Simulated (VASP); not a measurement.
These are PBE GGA, VASP's PBE PAW potentials (set 64) (plane waves; VASP) values and carry that method's errors.

The input files of a VASP run:

KPOINTS:
```
Automatic mesh
0
gamma
8 8 8
```

**INCAR**
```
LREAL = .False.   # projection in real space or not
ALGO = Normal
SYSTEM = Cs
NELM = 100
LASPH = .True.
EDIFF = 1E-6   # SCF stop (eV)
LWAVE = .False.
ENCUT = 400   # plane-wave cut-off (eV)
BMIX = 3.0
AMIX = 0.6
PREC = Accurate
SIGMA = 0.1   # width (eV)
IMIX = 4
LCHARG = .False.
GGA = PE
LMAXMIX = 4
ISMEAR = 1
ISIF = 2   # forces and stress, cell fixed
```

### POSCAR
```
Cs
1
   -2.9772960000     2.9891100000     3.1340530000
    2.9772960000    -2.9891100000     3.1340530000
    2.9772960000     2.9891100000    -3.1340530000
Cs
1
Direct
  0.0000000000   0.0000000000   0.0000000000
```

POTCAR, in this order: Cs_sv (PBE.64 set). Program: vasp_std.

The resulting files:

OSZICAR:
```
       N       E                     dE             d eps       ncg     rms          rms(c)
DAV:   1     0.495189286767E+02    0.49519E+02   -0.26161E+03  1520   0.641E+02
DAV:   2     0.319175071062E+01   -0.46327E+02   -0.45784E+02  2040   0.116E+02
DAV:   3    -0.795971118812E+00   -0.39877E+01   -0.39861E+01  1592   0.414E+01
DAV:   4    -0.841789593838E+00   -0.45818E-01   -0.45816E-01  2688   0.541E+00
DAV:   5    -0.841848738566E+00   -0.59145E-04   -0.59145E-04  2032   0.120E-01    0.132E-01
DAV:   6    -0.842270523837E+00   -0.42179E-03   -0.32812E-04  2664   0.109E-01    0.108E-01
DAV:   7    -0.842903639246E+00   -0.63312E-03   -0.61399E-03  1736   0.470E-01    0.622E-02
DAV:   8    -0.843014910180E+00   -0.11127E-03   -0.16380E-04  2296   0.103E-01    0.180E-02
DAV:   9    -0.843014497642E+00    0.41254E-06   -0.21921E-05  2040   0.410E-02    0.896E-03
DAV:  10    -0.843017151991E+00   -0.26543E-05   -0.16363E-06  2456   0.989E-03    0.381E-03
DAV:  11    -0.843019869426E+00   -0.27174E-05   -0.27144E-06  1872   0.959E-03    0.184E-03
DAV:  12    -0.843020219774E+00   -0.35035E-06   -0.49783E-07  1904   0.417E-03
   1 F= -.84302022E+00 E0= -.84211017E+00  d E =-.273016E-02
```

OUTCAR:
```
------------------------ aborting loop because EDIFF is reached ----------------------------------------
  FORCE on cell =-STRESS in cart. coord.  units (eV):
  Direction    XX          YY          ZZ          XY          YZ          ZX
  --------------------------------------------------------------------------------------
  Total        0.0647491      0.0623015      0.0742598     -0.0000000      0.0000000      0.0000000
  in kB        0.9298522      0.8947029      1.0664338     -0.0000000      0.0000000      0.0000000
  external PRESSURE =       0.9636630 kB  Pullay stress =       0.0000000 kB
  volume of cell :      111.57
      direct lattice vectors                 reciprocal lattice vectors
    -2.977296000  2.989110000  3.134053000     0.000000000  0.167273871  0.159537825
     2.977296000 -2.989110000  3.134053000     0.167937619  0.000000000  0.159537825
     2.977296000  2.989110000 -3.134053000     0.167937619  0.167273871  0.000000000
 POSITION                                       TOTAL-FORCE (eV/Angst)
 -----------------------------------------------------------------------------------
      0.00000      0.00000      0.00000        -0.000000      0.000000      0.000000
 -----------------------------------------------------------------------------------
    total drift:                               -0.000000      0.000000      0.000000
  FREE ENERGIE OF THE ION-ELECTRON SYSTEM (eV)
  ---------------------------------------------------
  free  energy   TOTEN  =        -0.8430202198 eV

  energy  without entropy=       -0.8402900609  energy(sigma->0) =       -0.84211017
```
(Selected blocks of OUTCAR.)

The compound is Cs in the bcc structure. The cell was not relaxed at this level, and the lattice is strained from cubic to body-centred orthorhombic. The run is one of a series of settings (AMIX = 0.6, BMIX = 3.0, IMIX = 4 against the base run), some of them coarse on purpose.
